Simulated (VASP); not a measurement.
# Ba2LuNO6 (Fm-3m) in VASP: single point with r2SCAN

Aim: the single point of Ba2LuNO6 with r2SCAN.

Program: VASP 6.6.1. These are calculated values, not measurements. Logs are shortened: lines on timing, memory, paths and dates and some standing lists are left out, and cuts for length are marked.

**1. The crystal as given**

The structure is cubic, space group Fm-3m (No. 225). Conventional cell: a = 8.017 Å, b = 8.017 Å, c = 8.017 Å, α = 90.00°, β = 90.00°, γ = 90.00°. Ba (site symmetry -43m) is surrounded by 12 O at 2.84 Å. Around Lu (site symmetry m-3m) lie 6 O at 2.16 Å. N (site symmetry m-3m) has 6 O at 1.85 Å as nearest neighbours. O (site symmetry 4mm) has 1 N at 1.85 Å as nearest neighbours.

The cell was built by a generator and needn't be a form met in nature.

**2. Single point, r2SCAN**

Input file POSCAR:

```
Ba2LuNO6
1.0
    0.0000000000      4.0087076587      4.0087076587
    4.0087076587      0.0000000000      4.0087076587
    4.0087076587      4.0087076587      0.0000000000
Ba Lu N O
2 1 1 6
Direct
    0.7500000000      0.7500000000      0.7500000000
    0.2500000000      0.2500000000      0.2500000000
    0.5000000000      0.5000000000      0.5000000000
    0.0000000000      0.0000000000      0.0000000000
    0.7694729897      0.7694729897      0.2305270103
    0.2305270103      0.7694729897      0.2305270103
    0.7694729897      0.2305270103      0.2305270103
    0.2305270103      0.2305270103      0.7694729897
    0.7694729897      0.2305270103      0.7694729897
    0.2305270103      0.7694729897      0.7694729897
```

Input file INCAR.step1:

```
  ALGO = Normal
  EDIFF = 1E-4
  ENCUT = 520
  GGA = PE
  ISMEAR = 0
  LASPH = T
  LCHARG = F
  LREAL = F
  LWAVE = T
  NBANDS = 54
  NELM = 80
  PREC = Accurate
  SIGMA = 0.03
```

Input file INCAR.step2:

```
  ALGO = Normal
  EDIFF = 1E-6
  ENCUT = 520
  ISIF = 2
  ISMEAR = 0
  ISTART = 1
  LASPH = T
  LCHARG = F
  LMIXTAU = T
  LREAL = F
  LWAVE = F
  METAGGA = R2SCAN
  NBANDS = 54
  NELM = 80
  PREC = Accurate
  SIGMA = 0.03
```

Input file KPOINTS:

```
k-points
0
Gamma
  6 6 6
```

Potentials or basis: VASP PAW PBE potentials, release 64 (Ba_sv, Lu, N, O).

Launch:

```sh
> cat potpaw_PBE.64/Ba_sv/POTCAR potpaw_PBE.64/Lu/POTCAR potpaw_PBE.64/N/POTCAR potpaw_PBE.64/O/POTCAR > POTCAR
> cp INCAR.step1 INCAR
> mpirun -np 1 vasp_std > vasp.out
> cp INCAR.step2 INCAR
> mpirun -np 1 vasp_std > vasp.out
```

OUTCAR:

```text
EDIFF = 1E-6
   ENCUT = 520
   ISIF = 2
   ISMEAR = 0
   ISTART = 1
   LASPH = T
   LREAL = F
   METAGGA = R2SCAN
   NELM = 80
   PREC = Accurate

 ion  position               nearest neighbor table
   1  0.750  0.750  0.750-   5 2.84   9 2.84  10 2.84   5 2.84   6 2.84   7 2.84   7 2.84   8 2.84
                             9 2.84   6 2.84   8 2.84  10 2.84   3 3.47   3 3.47   3 3.47   3 3.47
   2  0.250  0.250  0.250-   5 2.84   7 2.84   9 2.84   5 2.84   6 2.84  10 2.84   8 2.84   9 2.84
                            10 2.84   6 2.84   7 2.84   8 2.84   3 3.47   3 3.47   3 3.47   3 3.47
   3  0.500  0.500  0.500-   5 2.16   6 2.16   7 2.16   8 2.16   9 2.16  10 2.16   2 3.47   2 3.47
                             2 3.47   1 3.47   1 3.47   1 3.47   2 3.47   1 3.47
   4  0.000  0.000  0.000-   5 1.85   6 1.85   7 1.85   8 1.85   9 1.85  10 1.85
   5  0.769  0.769  0.231-   4 1.85   3 2.16   1 2.84   1 2.84   2 2.84   2 2.84
   6  0.231  0.769  0.231-   4 1.85   3 2.16   2 2.84   1 2.84   1 2.84   2 2.84
   7  0.769  0.231  0.231-   4 1.85   3 2.16   2 2.84   1 2.84   1 2.84   2 2.84
   8  0.231  0.231  0.769-   4 1.85   3 2.16   2 2.84   1 2.84   1 2.84   2 2.84
   9  0.769  0.231  0.769-   4 1.85   3 2.16   1 2.84   1 2.84   2 2.84   2 2.84
  10  0.231  0.769  0.769-   4 1.85   3 2.16   1 2.84   1 2.84   2 2.84   2 2.84

  LATTYP: Found a face centered cubic cell.
 ALAT       =     8.0174153174

  Lattice vectors:

 A1 = (   0.0000000000,   4.0087076587,   4.0087076587)
 A2 = (   4.0087076587,   0.0000000000,   4.0087076587)
 A3 = (   4.0087076587,   4.0087076587,   0.0000000000)

Analysis of symmetry for initial positions (statically):
=====================================================================
 Subroutine PRICEL returns:
 Original cell was already a primitive cell.

 Routine SETGRP: Setting up the symmetry group for a
 face centered cubic supercell.

 Subroutine GETGRP returns: Found 48 space group operations
 (whereof 48 operations were pure point group operations)
 out of a pool of 48 trial point group operations.

The static configuration has the point symmetry O_h .

Analysis of symmetry for dynamics (positions and initial velocities):
=====================================================================
 Subroutine PRICEL returns:
 Original cell was already a primitive cell.

 Routine SETGRP: Setting up the symmetry group for a
 face centered cubic supercell.

 Subroutine GETGRP returns: Found 48 space group operations
 (whereof 48 operations were pure point group operations)
 out of a pool of 48 trial point group operations.
[... 118 lines left out ...]
   PSTRESS=    0.0 pullay stress
   NELECT =      86.0000    total number of electrons
   NUPDOWN=      -1.0000    fix difference up-down
   EMIN   =  10.00;   EMAX   =-10.00  energy-range for DOS
   EFERMI =   0.00;   METHOD = LEGACY
   ISMEAR =     0;   SIGMA  =   0.03  broadening in eV -4-tet -1-fermi 0-gaus
   EFERMI_NEDOS =   21; number of points for ismear=-14 and -15
   IALGO  =     38    algorithm
   IMIX   =      4    mixing-type and parameters
     AMIX     =   0.40;   BMIX     =  1.00
     AMIX_MAG =   1.60;   BMIX_MAG =  1.00
  volume/ion in A,a.u.               =      12.88        86.94
  Fermi-wavevector in a.u.,A,eV,Ry     =   1.430737  2.703702 27.851255  2.047010
  Thomas-Fermi vector in A             =   2.550550
   LORBIT       =      0    0 simple, 1 ext, 2 COOP (PROOUT), +10 PAW based schemes
   METAGGA = R2SCAN    functional components
   LHFCALC =     F    Hartree Fock is set to
   AEXX    =    0.0000 exact exchange contribution
   IVDW    =     0    specifies the selected vdW correction
   LEPSILON=     F    determine dielectric tensor
   LRPA    =     F    only Hartree local field effects (RPA)
 non-spin polarized calculation
 Gauss-broadening in eV      SIGMA  =   0.03
  energy-cutoff  :      520.00
  volume of cell :      128.84
 maximum number of plane-waves:      3494
   NGX = 21   NGY = 21   NGZ = 21

 number of electron      86.0000006 magnetization

 Free energy of the ion-electron system (eV)
  ---------------------------------------------------
  ext. energy  EPLUGINS =         0.00000000
  ---------------------------------------------------
  free energy    TOTEN  =      -150.13308229 eV

  energy without entropy =     -150.12847526  energy(sigma->0) =     -150.13077877

 E-fermi :   1.8606     XC(G=0): -11.9546

 val. band max:        1.8546012049   @ k =   0.3333   0.1667   0.0000
 cond. band min:       1.8878890940   @ k =   0.5000   0.5000   0.0000
 fundamental gap:      0.0332878890
 Fermi energy:         1.8605589696

 k-point     1 :       0.0000    0.0000    0.0000
  band No.  band energies     occupation
      1     -53.5409      2.00000
      2     -23.8555      2.00000
      3     -23.8555      2.00000
      4     -23.8555      2.00000
      5     -23.4936      2.00000
      6     -23.2103      2.00000
[... 901 lines left out ...]
     53      10.5410      0.00000
     54      10.6511      0.00000

------------------------ aborting loop because EDIFF is reached ----------------------------------------

  FORCE on cell =-STRESS in cart. coord.  units (eV):
  Direction    XX          YY          ZZ          XY          YZ          ZX
  --------------------------------------------------------------------------------------
  -------------------------------------------------------------------------------------
  Total        1.5813153      1.5813153      1.5813153      0.0000000     -0.0000000      0.0000000
  in kB       19.6646360     19.6646360     19.6646360      0.0000000     -0.0000000      0.0000000
  external PRESSURE =      19.6646360 kB  Pullay stress =       0.0000000 kB

 VOLUME and BASIS-vectors are now :
 -----------------------------------------------------------------------------
  energy-cutoff  :      520.00
  volume of cell :      128.84
      direct lattice vectors                 reciprocal lattice vectors
     0.000000000  4.008707659  4.008707659    -0.124728477  0.124728477  0.124728477
     4.008707659  0.000000000  4.008707659     0.124728477 -0.124728477  0.124728477
     4.008707659  4.008707659  0.000000000     0.124728477  0.124728477 -0.124728477

 POSITION                                       TOTAL-FORCE (eV/Angst)
 -----------------------------------------------------------------------------------
      6.01306      6.01306      6.01306        -0.000000      0.000000     -0.000000
      2.00435      2.00435      2.00435        -0.000000      0.000000     -0.000000
      4.00871      4.00871      4.00871        -0.000000      0.000000     -0.000000
      0.00000      0.00000      0.00000        -0.000000      0.000000     -0.000000
      4.00871      4.00871      6.16918        -0.000000      0.000000      0.143461
      4.00871      1.84823      4.00871        -0.000000     -0.143461     -0.000000
      1.84823      4.00871      4.00871        -0.143461      0.000000     -0.000000
      4.00871      4.00871      1.84823        -0.000000      0.000000     -0.143461
      4.00871      6.16918      4.00871        -0.000000      0.143461     -0.000000
      6.16918      4.00871      4.00871         0.143461      0.000000     -0.000000
 -----------------------------------------------------------------------------------
    total drift:                               -0.000000      0.000000      0.000000

  FREE ENERGIE OF THE ION-ELECTRON SYSTEM (eV)
  ---------------------------------------------------
  free  energy   TOTEN  =      -150.1330822888 eV

  energy  without entropy=     -150.1284752589  energy(sigma->0) =     -150.13077877
```

Run time: 4.3 min. Hardware: 1 thread of Intel Xeon 6975P-C (Granite Rapids), shared host; peak memory 0.36 GiB.

What came out:

```yaml
Free_energy: -150.1331 eV
Pressure: 2.0 GPa
Largest_force: 0.143 eV/Å
Band_gap_on_the_k_mesh: none (metal or under the smearing width)
```

Forces in eV/Å, atoms in the order of the input:
```
Ba   0.000  0.000  0.000
Ba   0.000  0.000  0.000
Lu   0.000  0.000  0.000
N    0.000  0.000  0.000
O    0.000  0.000  0.143
O    0.000 -0.143  0.000
O   -0.143  0.000  0.000
O    0.000  0.000 -0.143
O    0.000  0.143  0.000
O    0.143  0.000  0.000
```

Levels at points of the mesh, in eV from the Fermi level:
| k point | band 41 | band 42 | band 43 | band 44 | band 45 | band 46 |
| --- | --- | --- | --- | --- | --- | --- |
| (0.00, 0.00, 0.00) | -0.20 | 0.11 | 0.11 | 0.11 | 3.99 | 3.99 |
| (0.50, 0.00, 0.00) | -0.24 | -0.06 | -0.06 | 0.83 | 2.93 | 3.18 |
| (0.50, 0.50, 0.00) | -0.62 | -0.51 | -0.51 | 0.03 | 4.09 | 4.09 |

Caveat: the PAW data sets were made with another functional, which shifts forces and pressure a little.
